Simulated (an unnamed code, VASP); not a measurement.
# PtSe2 in two plane-wave programs, part 2 of 2

Wanted: the spread between two codes on one cell, functional and k mesh. The cell is taken from a series of runs on this material, whose earlier steps may have relaxed, scaled, displaced or heated it; both programs get it as it stands.

VASP 6.6.1 and the unnamed code.

So far: The starting structure; VASP: zone-centre phonons, PBE, pair 1.

### Step 3. The unnamed code: zone-centre phonons, PBE, pair 1

Level of this step: the unnamed code beside VASP: Kohn-Sham DFT, plane waves, PBE (unnamed code).

The unnamed code runs on its PAW soft_1 files.

The same cell, functional and mesh now go to the unnamed code, which takes its cutoff from its data sets.

Input file input.yaml:

```yaml
crystal:
  lattice:
    - [3.9355632512, 0.0, 0.0]
    - [-1.9677816256, 3.2459978606, 0.0]
    - [0.0, 0.0, 29.9272]
  atoms:
    - { symbol: Pt, position: [0.0, 0.0, 0.3341441899] }
    - { symbol: Se, position: [0.3376791971, 0.6753583942, 0.3761997475] }
    - { symbol: Se, position: [0.6623208029, 0.3246416058, 0.2920886323] }
  periodic: [true, true, false]
kpoints:
  mp_grid: { grid: [9, 9, 1] }
hamiltonian:
  xc: pbe
  pseudopotentials: { kind: paw, paw: { folder: soft_1 } }
scf:
  occupations: { method: fixed }
output:
  eigenvalues: true
phonons:
  method: dfpt
```

The run is started by

```
$ dft run input.yaml --threads 4 --pin off --max-ram 16384MiB --backend cpu --events-out ev --progress --plain --runs-dir out
```

Numbers of over 12 decimals in the logs are rounded to 6 here.

Output:

```text
Warning: crystal.symmetry: narrowed to the stabiliser of the run's FFT grids — unitary ops 4 → 2. A phonons.method: dfpt run fills in the rows of the dynamical matrix that it does not solve by its symmetry operations, which is exact only for operations that map its FFT grids onto themselves: filled in by any other, the frequencies could depend on the order in which like atoms are typed, or, by more than the grids' own error, on where the crystal sits among the grids' points. Excluded: 2 operations. The run can therefore solve more perturbations, solve them on more k-points, or both, and cost more. [rest of the remark cut]
Engine: dft, aarch64-unknown-linux-gnu
Pseudopotentials: kind: paw
Pseudopotential: Pt, paw, valence charge 18, recommended cutoff 420 eV (normal), soft_1/Pt.paw
Pseudopotential: Se, paw, valence charge 16, recommended cutoff 420 eV (normal), soft_1/Se.paw
Functional definition: PBE
  parameter kappa = 0.804
  parameter beta = 0.066725
  exchange = pbe_x(kappa = kappa, mu = beta*pi^2/3)
  correlation = pbe_c(beta = beta)
Crystal: 3 atoms, lattice volume = 382.315 Å³
Basis set: ecut = 420 eV, 7537 PW (Γ), exchange–correlation on 54×54×432 points (8 copies of the dense FFT grid, shifted against one another)
Bands: 30, of which v1, the nominal top of the filled ones, is band 25 counted from 1 (24 counted from 0)
Symmetry: 4 space group operations
k-points: 25 of 81 (irreducible under 2 space group operations, time reversal used)
Non-local potential: Pt, projectors of the file, l = 0: 3, l = 1: 2, l = 2: 2, l = 3: 1
Non-local potential: Se, projectors of the file, l = 0: 2, l = 1: 2, l = 2: 3, l = 3: 1
PAW form: soft (Blöchl's): semilocal exchange-correlation on the pseudo side does not see the compensation charge
PAW one-centre angular grid: Pt, 590 points (default); XC on 64 Gauss nodes
PAW one-centre angular grid: Se, 590 points (default); XC on 64 Gauss nodes
Initial density: superposition of atomic densities (neutral atoms: chi_scale 0, normalization atom)
Initial wavefunctions: pseudopotential atomic-orbital guess
Functional: x = pbe(κ = 0.804, μ = 0.219515), c = pbe(β = 0.066725)
SCF iter   1: F=—  HF=-23464.824373 eV  |F-HF|=—  |Δ(HF+E_count)|=         —  Δρ=3.29e-2  dr2=4.70e0  ethr=3.10e-3  ⟨swp⟩=6.0  Hψ=3054  notcnv=0  defer=72
preconditioner: auto → Resta (q_TF=auto, 1.944 Å⁻¹)  ε∞=2.0  [insulator: Δε(μ)=1.467 eV  Ē_g=9.086 eV  n_scr=40 (ndim 8)  ℏωp=8.9 eV  f_vac=0.791  ε∞_Penn≈2.0  vacuum switching on, ρ_ref=6.0e-3 e/Å³]
SCF iter   2: F=—  HF=-23464.745310 eV  |F-HF|=—  |Δ(HF+E_count)|=   7.91e-2  Δρ=2.24e-2  dr2=3.88e0  ethr=3.10e-3  ⟨swp⟩=4.2  Hψ=2021  notcnv=0  defer=75
SCF iter   3: F=—  HF=-23464.020302 eV  |F-HF|=—  |Δ(HF+E_count)|=   7.25e-1  Δρ=7.79e-3  dr2=9.46e-2  ethr=3.10e-3  ⟨swp⟩=3.1  Hψ=1557  notcnv=0  defer=75
SCF iter   4: F=—  HF=-23464.005340 eV  |F-HF|=—  |Δ(HF+E_count)|=   1.50e-2  Δρ=8.53e-4  dr2=3.44e-3  ethr=1.89e-4  ⟨swp⟩=3.0  Hψ=1468  notcnv=0  defer=75
SCF iter   5: F=—  HF=-23464.004645 eV  |F-HF|=—  |Δ(HF+E_count)|=   6.95e-4  Δρ=2.48e-4  dr2=1.70e-4  ethr=6.88e-6  ⟨swp⟩=3.6  Hψ=1556  notcnv=0  defer=75
SCF iter   6: F=—  HF=-23464.004715 eV  |F-HF|=—  |Δ(HF+E_count)|=   7.02e-5  Δρ=5.83e-5  dr2=2.06e-5  ethr=3.40e-7  ⟨swp⟩=3.4  Hψ=1697  notcnv=0  defer=75
SCF iter   7: F=—  HF=-23464.004705 eV  |F-HF|=—  |Δ(HF+E_count)|=   9.97e-6  Δρ=1.90e-5  dr2=1.73e-6  ethr=4.11e-8  ⟨swp⟩=2.8  Hψ=1470  notcnv=0  defer=74
SCF iter   8: F=—  HF=-23464.004807 eV  |F-HF|=—  |Δ(HF+E_count)|=   1.01e-4  Δρ=4.23e-6  dr2=4.95e-8  ethr=3.45e-9  ⟨swp⟩=3.0  Hψ=1314  notcnv=0  defer=75
SCF iter   9: F=—  HF=-23464.004807 eV  |F-HF|=—  |Δ(HF+E_count)|=   7.14e-8  Δρ=9.86e-7  dr2=6.10e-9  ethr=9.90e-11  ⟨swp⟩=3.3  Hψ=1670  notcnv=0  defer=75
SCF iter  10: F=—  HF=-23464.004807 eV  |F-HF|=—  |Δ(HF+E_count)|=  2.18e-10  Δρ=1.78e-7  dr2=2.80e-10  ethr=1.22e-11  ⟨swp⟩=3.1  Hψ=1206  notcnv=0  defer=75
SCF iter  11: F=-23464.004807 eV  HF=-23464.004807 eV  |F-HF|=2.62e-10  |Δ(HF+E_count)|=  4.62e-10  Δρ=4.13e-8  dr2=6.40e-12  ethr=1.00e-12  ⟨swp⟩=27.2  Hψ=7247  notcnv=0
SCF 1 converged in 11 iterations: F = -23464.004807 eV  dr2 = 6.40e-12
  greatest PAW one-centre occupation: 1.000 electrons in one spin orbital (limit 2), on the Pt atom at site 0 (counted from 0), in its partial waves of l = 0
DFPT response loops at Γ: preconditioner auto → none (the input reference at scf.mixing.eps_inf says where Resta's filter doesn't serve); β = 0.50; Broyden in place of MSR1
SCF converged after 11 iterations
Free energy (F): -23464.004807 eV
Harris-Foulkes:  -23464.004807 eV  (|F-HF|=2.62e-10)
Internal energy: -23464.004807 eV  (E = F + TS)
E sigma→0 (E₀):  -23464.004807 eV
Fermi energy:    -5.611624 eV
--- Per-component energies (eV) ---
  E_band       = -1846.996021
  E_kinetic    = 813.907084
  E_local      = -117039.142519  (includes V_loc(G=0)·N_el)
  E_nonlocal   = -504.355606
  E_hartree    = 58013.921783
  E_xc         = -400.969202
  E_vxc        = -450.010892  (∫ρ·V_xc dr)
  E_paw        = -13744.534455  (= ΣΔE_a)
  E_vpaw       = -695.237997  (= ΣTr[D̂ρ^β])
  E_aug_tail   = 0.000346  (compensation charges beyond the density's cutoff)
  E_ewald      = 49397.167762
  E_smearing   = -0.000000  (= −TS)
  E_closure    = 0.000000  (closes the sum)
  Σ components = -23464.004807   (vs F -23464.004807, Δ=0.00e0)
--- Band table (eV; the first three rows and the last of 25) ---
  k-point 0: bands = [... 21 lower, -6.8212, -6.2281, -6.0520, -5.7284, -2.9716, -2.9572, -1.3522 (-1.3522°), -0.5048, ... 1 higher]
  k-point 1: bands = [... 21 lower, -7.2488, -6.0568, -5.9999, -5.7695, -3.6482, -3.1375, -0.8840 (-0.8841°), -0.2587, ... 1 higher]
  k-point 2: bands = [... 21 lower, -7.7216, -6.2822, -6.1755, -5.6116, -4.4404, -3.3382, -0.2772 (-0.2772°), -0.0264, ... 1 higher]
  k-point 24: bands = [... 21 lower, -8.0752, -7.1068, -7.0172, -6.0398, -4.0776, -3.8953, 0.3927 (0.3927°), 0.8582, ... 1 higher]
  ° read free of the cell's end (the report's vacuum.weakly_bound_levels)
--- Phonons (Γ-DFPT): 9 representative perturbations + reference, on 25 of 81 k-points (Σ response iterations 39) ---
  ASR residual: 1.369e-4 → 0.000e0 eV/Å²; symmetrization residual: 2.091e-5 eV/Å²
  The last average, over the group as it would stand without the narrowing to the FFT grids, took up to 1.244e-5 eV/Å² of the zone centre's force constants
  ASR residual per site (eV/Å²): 1.37e-4 2.62e-5 3.08e-5
  Γ frequencies (cm⁻¹): 0.00 0.00 0.00 160.61 170.60 190.43 192.72 203.48 218.84
  non-analytic LO–TO correction: not included (Born effective charges unavailable; polar crystals: no LO–TO splitting at Γ)
```

It took 78 s on 4 threads of Arm Neoverse V2, shared host; peak memory 1.4 GiB.

### Step 4. Side by side

Known differences besides the potentials themselves: fixed occupations in the unnamed code, narrow Gaussian smearing in VASP; the unnamed code cuts the interaction across the vacuum, VASP repeats the sheet without a dipole correction; the data sets hold 50 valence electrons in the unnamed code (on its PAW soft_1 files) and 22 in VASP; the cutoff is 420 eV in the unnamed code and 500 eV in VASP. Total energies have different zeros and are not compared.

Compared:

```
             quantity  unnamed  VASP  difference
optical mode 1 (cm⁻¹)   160.6  160.6     -0.02 %
optical mode 2 (cm⁻¹)   170.6  170.6     +0.00 %
optical mode 3 (cm⁻¹)   190.4  190.8     -0.18 %
optical mode 4 (cm⁻¹)   192.7  193.1     -0.18 %
optical mode 5 (cm⁻¹)   203.5  203.8     -0.17 %
optical mode 6 (cm⁻¹)   218.8  219.3     -0.19 %
```

Modes are paired by rising frequency, not by their patterns, so a pair may set unlike modes beside each other; they are those without the splitting of longitudinal modes. Where the cell holds vacuum, a pressure given here is an average over it and none of the material.

### Step 5. VASP: zone-centre phonons, PBE, pair 2

Second derivatives magnify differences that forces hide, and they need a tight electronic threshold.

Input file INCAR:

```
SYSTEM = PtSe2
PREC = Accurate
ENCUT = 500
EDIFF = 1E-08
NELM = 120
ISMEAR = 0
SIGMA = 0.01
LREAL = .FALSE.
ALGO = Normal
GGA = PE
NBANDS = 17
LASPH = .TRUE.
LORBIT = 11
LWAVE = .FALSE.
LCHARG = .FALSE.
ISIF = 2
IBRION = 8
GGA_COMPAT = .FALSE.
EFERMI = MIDGAP
NELMDL = -8
KPAR = 2
```

Input file POSCAR:

```
PtSe2
1.0
    3.7481554773      0.0000000000      0.0000000000
   -1.8740777386      3.4082977536      0.0000000000
    0.0000000000      0.0000000000     29.9272000000
Pt Se
1 2
Direct
    0.0000000000      0.0000000000      0.3341441899
    0.3293036082      0.6586072165      0.3761965771
    0.6706963918      0.3413927835      0.2920918027
```

Input file KPOINTS:

```
Automatic mesh
0
Gamma
9 9 1
0 0 0
```

Potentials, in the order of the species: Pt and Se (PBE family, release 64).

The run is started by

```
$ mpirun -np 2 vasp_std
```

Output:

```text
[... set-up lines as in an earlier step ...]
 entering main loop
       N       E                     dE             d eps       ncg     rms          rms(c)
DAV:   1     0.171781833351E+03    0.17178E+03   -0.65538E+03   850   0.871E+02
DAV:   2     0.532410171204E+01   -0.16646E+03   -0.15840E+03  1452   0.153E+02
DAV:   3    -0.147700726611E+02   -0.20094E+02   -0.19841E+02  1094   0.685E+01
DAV:   4    -0.150773393936E+02   -0.30727E+00   -0.30633E+00  1134   0.102E+01
[...]
DAV:  28    -0.142294406473E+02   -0.11294E-06   -0.63131E-10   769   0.956E-05    0.574E-05
DAV:  29    -0.142294406582E+02   -0.10876E-07    0.81718E-10   918   0.365E-05    0.275E-05
DAV:  30    -0.142294406659E+02   -0.76900E-08    0.84612E-10   746   0.280E-05
   1 F= -.14229441E+02 E0= -.14229441E+02  d E =0.000000E+00
 Linear response reoptimize wavefunctions to high precision
DAV:   1    -0.142294406687E+02   -0.27908E-08    0.86962E-10   884   0.120E-05
DAV:   2    -0.142294406687E+02   -0.10004E-10    0.88056E-10   912   0.247E-06
 Linear response DOF=           6
 Linear response progress:
[...]
RMM:   9    -0.764007452073E-01    0.63933E-07    0.70450E-09  1548   0.164E-04    0.486E-05
RMM:  10    -0.764006306544E-01    0.11455E-06   -0.23455E-09  1541   0.778E-05    0.237E-05
RMM:  11    -0.764006397200E-01   -0.90656E-08    0.24260E-09  1552   0.569E-05    0.595E-06
 first order change of Fermi-energy  -0.47445E+00
 force on displaced ion       2 direction 2 :  -0.000  -6.794   0.210
 Linear response progress:
  Degree of freedom:   6/  6
       N       E                     dE             d eps       ncg     rms          rms(c)
RMM:   1    -0.112704612176E+00   -0.11270E+00    0.52011E-02  1969   0.144E+00
RMM:   2    -0.111607355892E+00    0.10973E-02   -0.21178E-03  1373   0.244E-01    0.145E-01
RMM:   3    -0.111418275124E+00    0.18908E-03   -0.16133E-04  1504   0.577E-02    0.905E-02
RMM:   4    -0.111314866930E+00    0.10341E-03   -0.10954E-04  1520   0.572E-02    0.192E-02
[...]
RMM:  14    -0.111370746035E+00   -0.59078E-07    0.24372E-08  1645   0.100E-04    0.118E-05
RMM:  15    -0.111370792700E+00   -0.46665E-07   -0.10063E-07  1643   0.720E-05    0.586E-06
RMM:  16    -0.111370791172E+00    0.15276E-08    0.45847E-08  1632   0.369E-05    0.361E-06
 first order change of Fermi-energy  -0.52311E+00
 force on displaced ion       2 direction 3 :   0.000   0.210  -9.091
 Linear response finished
```

Hardware: 2 MPI ranks of Intel Xeon 6975P-C (Granite Rapids), shared host.

From OUTCAR (step 5):

```text
  Total       -0.6888965     -2.7579251     -0.0177390     -0.0000000      0.0003015      0.0000000
  in kB       -2.8869773    -11.5577113     -0.0743392     -0.0000000      0.0012634      0.0000000
  external PRESSURE =      -4.8396759 kB  Pullay stress =       0.0000000 kB

 POSITION                                       TOTAL-FORCE (eV/Angst)
 -----------------------------------------------------------------------------------
      0.00000      0.00000     10.00000         0.000000      0.000000      0.000000
     -0.00000      2.24473     11.25851         0.000000      0.000330     -0.001491
      1.87408      1.16357      8.74149        -0.000000     -0.000330      0.001491
 -----------------------------------------------------------------------------------
    total drift:                               -0.000000      0.000001     -0.000012

[... 1 part as in an earlier step ...]

[... 1 further part left out ...]
```

### Step 6. The unnamed code: zone-centre phonons, PBE, pair 2

The same cell, functional and mesh now go to the unnamed code, which takes its cutoff from its data sets.

The cell is taken from a series of runs on this material, whose earlier steps may have relaxed, scaled, displaced or heated it; both programs get it as it stands.

input.yaml, the sections that differ from step 3:

```yaml
crystal:
  lattice:
    - [3.7481554773, 0.0, 0.0]
    - [-1.8740777386, 3.4082977536, 0.0]
    - [0.0, 0.0, 29.9272]
  atoms:
    - { symbol: Pt, position: [0.0, 0.0, 0.3341441899] }
    - { symbol: Se, position: [0.3293036083, 0.6586072165, 0.3761965771] }
    - { symbol: Se, position: [0.6706963917, 0.3413927835, 0.2920918027] }
  periodic: [true, true, false]
# kpoints, hamiltonian, scf, output, phonons: as in step 3
```

The run is started by

```
$ dft run input.yaml --threads 4 --pin off --max-ram 16384MiB --backend cpu --events-out ev --progress --plain --runs-dir out
```

Output:

```text
[...]
Crystal: 3 atoms, lattice volume = 382.315 Å³
Basis set: ecut = 420 eV, 7525 PW (Γ), exchange–correlation on 54×54×432 points (8 copies of the dense FFT grid, shifted against one another)
Bands: 30, of which v1, the nominal top of the filled ones, is band 25 counted from 1 (24 counted from 0)
Symmetry: 4 space group operations
[...]
k-point 24: bands = [... 21 lower, -7.8183, -7.3606, -7.0135, -5.9220, -4.1971, -3.6214, -0.0983, 0.8789, ... 1 higher]
  ° read free of the cell's end (the report's vacuum.weakly_bound_levels)
[...]
ASR residual: 4.397e-4 → 0.000e0 eV/Å²; symmetrization residual: 3.219e-5 eV/Å²
[...]
ASR residual per site (eV/Å²): 4.40e-4 7.85e-5 8.57e-5
  Γ frequencies (cm⁻¹): 0.00 0.00 0.00 161.27 170.08 190.38 192.40 204.66 218.07
[...]
[key lines of the parts left out:]
SCF converged after 11 iterations
Free energy (F): -23464.004793 eV
Fermi energy:    -5.641259 eV
```

The job ended after 76 s (4 threads of Arm Neoverse V2, shared host; peak memory 1.4 GiB).

### Step 7. Differences

What differs besides the data sets and the points named for the pairs above, as far as they apply: the data sets hold 50 valence electrons in the unnamed code (on its PAW soft_1 files) and 22 in VASP. Total energies have different zeros and are not compared.

Both answers:

```
             quantity  unnamed  VASP  difference
optical mode 1 (cm⁻¹)   161.3  161.4     -0.08 %
optical mode 2 (cm⁻¹)   170.1  170.2     -0.09 %
optical mode 3 (cm⁻¹)   190.4  190.8     -0.20 %
optical mode 4 (cm⁻¹)   192.4  192.9     -0.23 %
optical mode 5 (cm⁻¹)   204.7  205.0     -0.18 %
optical mode 6 (cm⁻¹)   218.1  218.5     -0.20 %
```

Modes are paired by rising frequency, not by their patterns, so a pair may set unlike modes beside each other; they are those without the splitting of longitudinal modes. Where the cell holds vacuum, a pressure given here is an average over it and none of the material.

### Step 8. Summary of results

```
r.m.s. difference of the optical zone-centre modes, each program's sorted by frequency (zone-centre phonons, PBE, pair 1) : 0.30 cm⁻¹
r.m.s. difference of the optical zone-centre modes, each program's sorted by frequency (zone-centre phonons, PBE, pair 2) : 0.35 cm⁻¹
```

**Reading.** The r.m.s. difference of the optical zone-centre modes, each program's sorted by frequency is 0.30 cm⁻¹ (zone-centre phonons, PBE, pair 1). The data sets hold unlike numbers of valence electrons (50 in the unnamed code and 22 in VASP), so part of the differences may come from the potentials. Such differences can come from data sets, numerical settings and the points named under the comparisons, not from the functional's error against experiment.

[Lines on the potential files, build, host, timing and source positions are cut from VASP's logs without a mark.]

[Logs are printed without paths, hosts, clocks, repeated set-up lines and the standing remarks that a program may print on its own settings, such as how far it seeks lower states.]

[Hosts, paths, dates, database ids (printed as entryN), source tags and the programs' standing remarks are cut or masked in the printed files.]

[VASP runs that did not converge can be left out without a line of their own.]
